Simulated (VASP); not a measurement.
# Si (P6/mmm) in VASP: notebook

The runs below take Si through single point, with BLYP.

Everything below comes from runs of VASP 6.6.1. Logs are shortened: lines on timing, memory, paths and dates and some standing lists are left out, and cuts for length are marked.

### Step 1. The crystal as given

Symmetry: P6/mmm, No. 191, hexagonal system. The conventional cell has a = 4.642 Å, b = 4.642 Å, c = 2.570 Å, α = 90.00°, β = 90.00°, γ = 120.00°. Si (site symmetry 6/mmm) is surrounded by 2 Si at 2.57 Å. Si (site symmetry -6m2) is surrounded by 5 Si at 2.57 to 2.68 Å.

This isn't the form of Si at room conditions, which is diamond.

### Step 2. Single point, BLYP

INCAR reads:

```
SYSTEM = Si
PREC     = Accurate       ! precision mode
ENCUT    = 520            ! plane-wave cutoff, eV
EDIFF    = 1E-6           ! SCF threshold, eV
ISMEAR   = -1             ! smearing method
SIGMA    = 0.1            ! smearing width, eV
LREAL    = .FALSE.        ! projectors in reciprocal space
LASPH    = .TRUE.         ! aspherical terms in the spheres
NELM     = 100            ! most SCF steps
ALGO     = Normal         ! electronic algorithm
ISIF     = 2              ! what is computed and relaxed
LWAVE    = .FALSE.        ! write WAVECAR
LCHARG   = .FALSE.        ! write CHGCAR
GGA      = B5             ! functional
ALDAX    = 1.0          
AGGAX    = 1.0          
AGGAC    = 1.0          
ALDAC    = 0.0          
NBANDS   = 13             ! bands
```

KPOINTS reads:

```
Automatic mesh
0
G
  9 9 14
  0 0 0
```

POSCAR reads:

```
Si
1.0
    4.6418577228      0.0000000000      0.0000000000
   -2.3209288614      4.0199667087      0.0000000000
    0.0000000000      0.0000000000      2.5697261998
Si
3
Direct
    1.0000000000      1.0000000000      0.0000000000
    0.3333333333      0.6666666667      0.5000000000
    0.6666666667      0.3333333333      0.5000000000
```

Potentials or basis: VASP PAW PBE potentials, release 64 (Si).

Started as:

```console
cat potpaw_PBE.64/Si/POTCAR > POTCAR
mpirun -np 1 vasp_std > vasp.out
```

OUTCAR:

```text
SYSTEM = Si
   PREC = Accurate
   ENCUT = 520
   EDIFF = 1E-6
   ISMEAR = -1
   LREAL = .FALSE.
   LASPH = .TRUE.
   NELM = 100
   ISIF = 2
   GGA = B5

 ion  position               nearest neighbor table
   1  0.000  0.000  0.000-   2 2.97   3 2.97   2 2.97   3 2.97   3 2.97   3 2.97   2 2.97   2 2.97
                             3 2.97   3 2.97   2 2.97   2 2.97
   2  0.333  0.667  0.500-   3 2.68   3 2.68   3 2.68   1 2.97   1 2.97   1 2.97   1 2.97   1 2.97
                             1 2.97
   3  0.667  0.333  0.500-   2 2.68   2 2.68   2 2.68   1 2.97   1 2.97   1 2.97   1 2.97   1 2.97
                             1 2.97

  LATTYP: Found a hexagonal cell.
 ALAT       =     4.6418577228
 C/A-ratio  =     0.5535986567

  Lattice vectors:

 A1 = (   4.6418577228,   0.0000000000,   0.0000000000)
 A2 = (  -2.3209288614,   4.0199667087,   0.0000000000)
 A3 = (   0.0000000000,   0.0000000000,   2.5697261998)

Analysis of symmetry for initial positions (statically):
=====================================================================
 Subroutine PRICEL returns:
 Original cell was already a primitive cell.

 Routine SETGRP: Setting up the symmetry group for a
 hexagonal supercell.

 Subroutine GETGRP returns: Found 24 space group operations
 (whereof 24 operations were pure point group operations)
 out of a pool of 24 trial point group operations.

The static configuration has the point symmetry D_6h.

Analysis of symmetry for dynamics (positions and initial velocities):
=====================================================================
 Subroutine PRICEL returns:
 Original cell was already a primitive cell.

 Routine SETGRP: Setting up the symmetry group for a
 hexagonal supercell.

 Subroutine GETGRP returns: Found 24 space group operations
 (whereof 24 operations were pure point group operations)
 out of a pool of 24 trial point group operations.

The dynamic configuration has the point symmetry D_6h.

 Subroutine INISYM returns: Found 24 space group operations
 (whereof 24 operations are pure point group operations),
 and found     1 'primitive' translations

----------------------------------------------------------------------------------------

                                     Primitive cell

  volume of cell :      47.9514

  direct lattice vectors                    reciprocal lattice vectors
     4.641857723  0.000000000  0.000000000     0.215430989  0.124379139  0.000000000
    -2.320928861  4.019966709  0.000000000     0.000000000  0.248758279  0.000000000
     0.000000000  0.000000000  2.569726200     0.000000000  0.000000000  0.389146517

  length of vectors
     4.641857723  4.641857723  2.569726200     0.248758279  0.248758279  0.389146517

  position of ions in fractional coordinates (direct lattice)
     0.000000000  0.000000000  0.000000000
     0.333333333  0.666666667  0.500000000
     0.666666667  0.333333333  0.500000000

  ion indices of the primitive-cell ions
   primitive index   ion index
                 1           1
                 2           2
                 3           3

----------------------------------------------------------------------------------------

 KPOINTS: Automatic mesh

Automatic generation of k-mesh.
 Grid dimensions read from file:
 generate k-points for:    9    9   14

 Generating k-lattice:

  Cartesian coordinates                     Fractional coordinates (reciprocal lattice)
     0.023936777  0.013819904  0.000000000     0.111111111 -0.000000000  0.000000000
     0.000000000  0.027639809  0.000000000     0.000000000  0.111111111  0.000000000
     0.000000000  0.000000000  0.027796180     0.000000000  0.000000000  0.071428571

  Length of vectors
     0.027639809  0.027639809  0.027796180

  Shift w.r.t. Gamma in fractional coordinates (k-lattice)
     0.000000000  0.000000000  0.000000000

 Subroutine IBZKPT returns following result:
 ===========================================

 Found     96 irreducible k-points:

 Following reciprocal coordinates:
            Coordinates               Weight
  0.000000  0.000000  0.000000      1.000000
  0.111111 -0.000000  0.000000      6.000000
  0.222222 -0.000000  0.000000      6.000000
  0.333333 -0.000000  0.000000      6.000000
  0.444444 -0.000000  0.000000      6.000000
  0.111111  0.111111  0.000000      6.000000
[... 16 lines left out ...]
  0.333333  0.222222  0.071429     24.000000
  0.333333  0.333333  0.071429      4.000000
 [... further k-points ...]
   k-points           NKPTS =     96   k-points in BZ     NKDIM =     96   number of bands    NBANDS=     13
   number of dos      NEDOS =    301   number of ions     NIONS =      3
   total plane-waves  NPLWV =  25920
   dimension x,y,z NGX =    36 NGY =   36 NGZ =   20
   dimension x,y,z NGXF=    72 NGYF=   72 NGZF=   40
   ions per type =               3
   NGX,Y,Z   is equivalent  to a cutoff of  12.89, 12.89, 12.94 a.u.
   NGXF,Y,Z  is equivalent  to a cutoff of  25.79, 25.79, 25.88 a.u.
[... 75 lines left out ...]
      8      15.8825      0.00000
      9      17.3472      0.00000
     10      18.2126      0.00000
     11      18.2126      0.00000
     12      20.6404      0.00000
     13      20.9566      0.00000

 k-point     2 :       0.1111   -0.0000    0.0000
  band No.  band energies     occupation
      1      -4.0457      2.00000
      2       2.5054      2.00000
      3       2.9418      2.00000
      4       4.4689      2.00000
      5       5.4033      2.00000
      6       6.3518      2.00000
      7       6.8722      2.00000
      8      15.9745      0.00000
      9      16.8111      0.00000
     10      17.6508      0.00000
     11      17.7491      0.00000
     12      20.7045      0.00000
     13      20.8047      0.00000

 k-point     3 :       0.2222   -0.0000    0.0000
  band No.  band energies     occupation
      1      -3.7173      2.00000
      2       1.0778      2.00000
      3       2.3793      2.00000
      4       3.8389      2.00000
      5       6.4855      2.00000
      6       7.5969      2.00000
      7       8.9318      1.94954
      8      15.0328      0.00000
      9      16.1785      0.00000
     10      16.2496      0.00000
     11      17.8261      0.00000
     12      19.9749      0.00000
     13      20.5923      0.00000

 k-point     4 :       0.3333   -0.0000    0.0000
  band No.  band energies     occupation
      1      -3.1716      2.00000
      2      -0.2703      2.00000
      3       1.9798      2.00000
      4       3.4183      2.00000
      5       7.8676      2.00000
      6       9.0359      1.86341
      7      11.1672      0.00000
      8      13.0902      0.00000
      9      14.3313      0.00000
     10      16.7041      0.00000
     11      17.8569      0.00000
     12      19.0331      0.00000
     13      20.1907      0.00000

 k-point     5 :       0.4444   -0.0000    0.0000
  band No.  band energies     occupation
      1      -2.4123      2.00000
      2      -1.4396      2.00000
      3       1.7755      2.00000
      4       3.2078      2.00000
      5       9.4510      0.35379
      6      10.6495      0.00000
      7      11.2034      0.00000
      8      12.4585      0.00000
      9      13.3247      0.00000
     10      16.7305      0.00000
     11      17.3281      0.00000
     12      18.1282      0.00000
     13      19.3875      0.00000
[... 257 lines left out ...]
 k-point    22 :       0.2222    0.2222    0.0714
  band No.  band energies     occupation
      1      -2.7344      2.00000
      2       0.1075      2.00000
      3       0.1914      2.00000
      4       5.9809      2.00000
      5       6.0944      2.00000
      6      11.3907      0.00000
      7      11.5567      0.00000
      8      11.5869      0.00000
      9      14.9604      0.00000
     10      15.6037      0.00000
     11      17.1808      0.00000
     12      17.9239      0.00000
     13      18.8161      0.00000

 k-point    23 :       0.3333    0.2222    0.0714
  band No.  band energies     occupation
      1      -1.9782      2.00000
      2      -1.0109      2.00000
      3      -0.0606      2.00000
      4       5.8399      2.00000
      5       7.6596      2.00000
      6       9.4696      0.30265
      7      13.0051      0.00000
      8      13.6055      0.00000
      9      14.5620      0.00000
     10      15.5430      0.00000
     11      16.5281      0.00000
     12      17.2284      0.00000
     13      18.0582      0.00000

 k-point    24 :       0.3333    0.3333    0.0714
  band No.  band energies     occupation
      1      -1.1949      2.00000
      2      -1.0796      2.00000
      3      -1.0796      2.00000
      4       7.4380      2.00000
      5       7.6327      2.00000
      6       7.6327      2.00000
      7      14.2383      0.00000
      8      14.2383      0.00000
      9      14.9343      0.00000
     10      16.1749      0.00000
     11      16.3305      0.00000
     12      16.3305      0.00000
     13      17.5087      0.00000

 [... further k-points ...]

------------------------ aborting loop because EDIFF is reached ----------------------------------------

  FORCE on cell =-STRESS in cart. coord.  units (eV):
  Direction    XX          YY          ZZ          XY          YZ          ZX
  --------------------------------------------------------------------------------------
  -------------------------------------------------------------------------------------
  Total        0.5521276      0.5521276      1.3381563      0.0000000      0.0000000      0.0000000
  in kB       18.4479850     18.4479850     44.7111965      0.0000000      0.0000000      0.0000000
  external PRESSURE =      27.2023889 kB  Pullay stress =       0.0000000 kB

 VOLUME and BASIS-vectors are now :
 -----------------------------------------------------------------------------
  energy-cutoff  :      520.00
  volume of cell :       47.95
      direct lattice vectors                 reciprocal lattice vectors
     4.641857723  0.000000000  0.000000000     0.215430989  0.124379139  0.000000000
    -2.320928861  4.019966709  0.000000000     0.000000000  0.248758279  0.000000000
     0.000000000  0.000000000  2.569726200     0.000000000  0.000000000  0.389146517

 POSITION                                       TOTAL-FORCE (eV/Angst)
 -----------------------------------------------------------------------------------
      0.00000      0.00000      0.00000         0.000000      0.000000      0.000000
     -0.00000      2.67998      1.28486         0.000000      0.000000      0.000000
      2.32093      1.33999      1.28486        -0.000000     -0.000000     -0.000000
 -----------------------------------------------------------------------------------
    total drift:                                0.000000     -0.000000     -0.000000

  FREE ENERGIE OF THE ION-ELECTRON SYSTEM (eV)
  ---------------------------------------------------
  free  energy   TOTEN  =       -11.5279820154 eV

  energy  without entropy=      -11.4799990367  energy(sigma->0) =      -11.50399053
```

Wall time 36 s (1 thread of AMD EPYC 9R45 (Zen 5), shared host); peak memory 0.15 GiB.

Results:

- Free energy: -11.5280 eV
- Pressure: 2.7 GPa
- Band gap on the k mesh: none (metal or under the smearing width)

Stress tensor (GPa, compression positive):
```
1.84 0.00 0.00
0.00 1.84 0.00
0.00 0.00 4.47
```

Caveat: the PAW data sets were made with another functional, which shifts forces and pressure a little.

### Step 3. Single point, BLYP

This run uses another cell than the first one, of 16.65 Å³/atom, 1.042 times its volume.

INCAR reads:

```
PREC = Accurate ; ENCUT = 520
EDIFF = 1E-7 ; ISMEAR = -1
SIGMA = 0.1 ; LREAL = False
LASPH = True ; NELM = 60
ALGO = Normal ; ISIF = 2
LWAVE = False ; LCHARG = False
GGA = B5 ; ALDAX = 1.0
AGGAX = 1.0 ; AGGAC = 1.0
ALDAC = 0.0 ; NBANDS = 13
```

KPOINTS reads:

```
regular mesh
0
Gamma
  9 9 14
```

POSCAR reads:

```
Si
1.0
    4.7054527174      0.0000000000      0.0000000000
   -2.3527263587      4.0750415896      0.0000000000
    0.0000000000      0.0000000000      2.6049323034
Si
3
Direct
    1.0000000000      1.0000000000      0.0000000000
    0.3333333333      0.6666666667      0.5000000000
    0.6666666667      0.3333333333      0.5000000000
```

Potentials or basis: VASP PAW PBE potentials, release 64 (Si).

Started as:

```console
cat potpaw_PBE.64/Si/POTCAR > POTCAR
mpirun -np 1 vasp_std > vasp.out
```

It took 39 s on 1 thread of AMD EPYC 9R45 (Zen 5), shared host; peak memory 0.15 GiB.

Results (log left out):

- Free energy: -11.5446 eV
- Pressure: 0.0 GPa
- Band gap on the k mesh: none (metal or under the smearing width)

Stress tensor (GPa, compression positive):
```
-0.53  0.00  0.00
 0.00 -0.53  0.00
 0.00  0.00  1.14
```

Levels at points of the mesh, in eV from the Fermi level:
| k point | band 4 | band 5 | band 6 | band 7 | band 8 | band 9 |
| --- | --- | --- | --- | --- | --- | --- |
| (0.00, 0.00, 0.00) | -3.84 | -3.84 | -3.77 | -3.77 | 6.34 | 7.95 |
| (0.00, 0.00, 0.50) | -1.19 | -0.80 | -0.35 | -0.34 | -0.34 | 1.06 |

Caveat: the PAW data sets were made with another functional, which shifts forces and pressure a little.

### Step 4. Single point, BLYP

This run uses another cell than the first one, of 17.32 Å³/atom, 1.083 times its volume.

INCAR reads:

```
SYSTEM = Si
PREC = Accurate ; ENCUT = 520
EDIFF = 1E-6 ; ISMEAR = -1
SIGMA = 0.1 ; LREAL = .False.
LASPH = .True. ; NELM = 60
ALGO = Normal ; ISIF = 2
LWAVE = .False. ; LCHARG = .False.
GGA = B5 ; ALDAX = 1.0
AGGAX = 1.0 ; AGGAC = 1.0
ALDAC = 0.0 ; NBANDS = 13
```

KPOINTS reads:

```
Automatic mesh
0
Gamma
  9 9 14
  0 0 0
```

POSCAR reads:

```
Si
1.0
    4.7673736699      0.0000000000      0.0000000000
   -2.3836868350      4.1286667075      0.0000000000
    0.0000000000      0.0000000000      2.6392116595
Si
3
Direct
    1.0000000000      1.0000000000      0.0000000000
    0.3333333333      0.6666666667      0.5000000000
    0.6666666667      0.3333333333      0.5000000000
```

Started as:

```console
cat potpaw_PBE.64/Si/POTCAR > POTCAR
mpirun -np 1 vasp_std > vasp.out
```

It took 36 s on 1 thread of AMD EPYC 9R45 (Zen 5), shared host; peak memory 0.16 GiB.

The run converged. Its results:

* Free energy: -11.5311 eV
* Pressure: -2.1 GPa
* Band gap on the k mesh: none (metal or under the smearing width)

Stress tensor (GPa, compression positive):
```
-2.41  0.00  0.00
 0.00 -2.41  0.00
 0.00  0.00 -1.57
```

Levels at points of the mesh, in eV from the Fermi level:
| k point | band 3 | band 4 | band 5 | band 6 | band 7 | band 8 | band 9 | band 10 |
| --- | --- | --- | --- | --- | --- | --- | --- | --- |
| (0.00, 0.00, 0.00) | -5.87 | -3.66 | -3.66 | -3.60 | -3.60 | 6.11 | 7.86 | 8.12 |
| (0.00, 0.00, 0.50) | -1.30 | -1.16 | -0.97 | -0.68 | -0.31 | -0.31 | 1.06 | 1.06 |

Caveat: the PAW data sets were made with another functional, which shifts forces and pressure a little.

### Step 5. Single point, BLYP

This run uses another cell than the first one, of 17.98 Å³/atom, 1.125 times its volume.

INCAR reads:

```
SYSTEM = Si
AGGAC = 1.0
AGGAX = 1.0
ALDAC = 0.0
ALDAX = 1.0
ALGO = Normal
EDIFF = 1E-7
ENCUT = 520
GGA = B5
ISIF = 2
ISMEAR = -1
LASPH = .True.
LCHARG = .False.
LREAL = .False.
LWAVE = .False.
NBANDS = 13
NELM = 100
PREC = Accurate
SIGMA = 0.1
```

KPOINTS reads:

```
k-points
0
Gamma
  9 9 14
  0 0 0
```

POSCAR reads:

```
Si
1.0
    4.8277265790      0.0000000000      0.0000000000
   -2.4138632895      4.1809338599      0.0000000000
    0.0000000000      0.0000000000      2.6726229489
Si
3
Direct
    1.0000000000      1.0000000000      0.0000000000
    0.3333333333      0.6666666667      0.5000000000
    0.6666666667      0.3333333333      0.5000000000
```

Started as:

```console
cat potpaw_PBE.64/Si/POTCAR > POTCAR
mpirun -np 1 vasp_std > vasp.out
```

It took 39 s on 1 thread of AMD EPYC 9R45 (Zen 5), shared host; peak memory 0.16 GiB.

Results (log left out):

* Free energy: -11.4935 eV
* Pressure: -3.9 GPa
* Band gap on the k mesh: none (metal or under the smearing width)

Stress tensor (GPa, compression positive):
```
-3.91  0.00  0.00
 0.00 -3.91  0.00
 0.00  0.00 -3.73
```

Levels at points of the mesh, in eV from the Fermi level:
| k point | band 4 | band 5 | band 6 | band 7 | band 8 | band 9 |
| --- | --- | --- | --- | --- | --- | --- |
| (0.00, 0.00, 0.00) | -3.50 | -3.50 | -3.44 | -3.44 | 5.89 | 7.76 |
| (0.00, 0.00, 0.50) | -1.13 | -1.13 | -0.99 | -0.29 | -0.29 | 1.07 |

Caveat: the PAW data sets were made with another functional, which shifts forces and pressure a little.

### Step 6. Single point, BLYP

This run uses another cell than the first one, of 18.65 Å³/atom, 1.167 times its volume.

INCAR reads:

```
  PREC = Accurate
  ENCUT = 520
  EDIFF = 1E-7
  ISMEAR = -1
  SIGMA = 0.1
  LREAL = False
  LASPH = True
  NELM = 60
  ALGO = Normal
  ISIF = 2
  LWAVE = False
  LCHARG = False
  GGA = B5
  ALDAX = 1.0
  AGGAX = 1.0
  AGGAC = 1.0
  ALDAC = 0.0
  NBANDS = 13
```

KPOINTS reads:

```
regular mesh
0
Gamma
  9 9 14
```

POSCAR reads:

```
Si
1.0
    4.8866070964      0.0000000000      0.0000000000
   -2.4433035482      4.2319258838      0.0000000000
    0.0000000000      0.0000000000      2.7052191243
Si
3
Direct
    1.0000000000      1.0000000000      0.0000000000
    0.3333333333      0.6666666667      0.5000000000
    0.6666666667      0.3333333333      0.5000000000
```

Potentials or basis: VASP PAW PBE potentials, release 64 (Si).

Started as:

```console
cat potpaw_PBE.64/Si/POTCAR > POTCAR
mpirun -np 1 vasp_std > vasp.out
```

Wall time 40 s (1 thread of AMD EPYC 9R45 (Zen 5), shared host); peak memory 0.16 GiB.

It converged, with:

| Quantity | Value |
| --- | --- |
| Free energy | -11.4367 eV |
| Pressure | -5.2 GPa |
| Band gap on the k mesh | none (metal or under the smearing width) |

Stress tensor (GPa, compression positive):
```
-5.11  0.00  0.00
 0.00 -5.11  0.00
 0.00  0.00 -5.44
```

Levels at points of the mesh, in eV from the Fermi level:
```
           k point  band 2  band 3  band 4  band 5  band 6  band 7  band 8  band 9  band 10  band 11
(0.00, 0.00, 0.00)   -6.11   -5.89   -3.35   -3.35   -3.28   -3.28    5.70    7.44     7.44     7.71
(0.00, 0.00, 0.50)   -6.89   -1.38   -1.27   -1.26   -1.10   -0.26   -0.26    1.07     1.07     1.65
```

Caveat: the PAW data sets were made with another functional, which shifts forces and pressure a little.

### Step 7. The runs side by side

| cell | gap on the mesh (eV) | pressure (GPa) |
| --- | --- | --- |
| P6/mmm, 15.98 Å³/atom | none | 2.7 |
| P6/mmm, 16.65 Å³/atom | none | 0.0 |
| P6/mmm, 17.32 Å³/atom | none | -2.1 |
| P6/mmm, 17.98 Å³/atom | none | -3.9 |
| P6/mmm, 18.65 Å³/atom | none | -5.2 |

Alike in all rows: task single point; level BLYP; potentials or basis VASP PAW PBE potentials, release 64 (Si); no spin polarisation; k mesh 9 × 9 × 14; cutoff (eV) 520; smearing fermi-dirac 0.1 eV.

Every run on the cell as given and a fine mesh finds a metal.

Caveats: the PAW data sets were made with another functional, which shifts forces and pressure a little.

Total energies depend on the potentials used, so only differences within one code and one set of settings carry meaning.
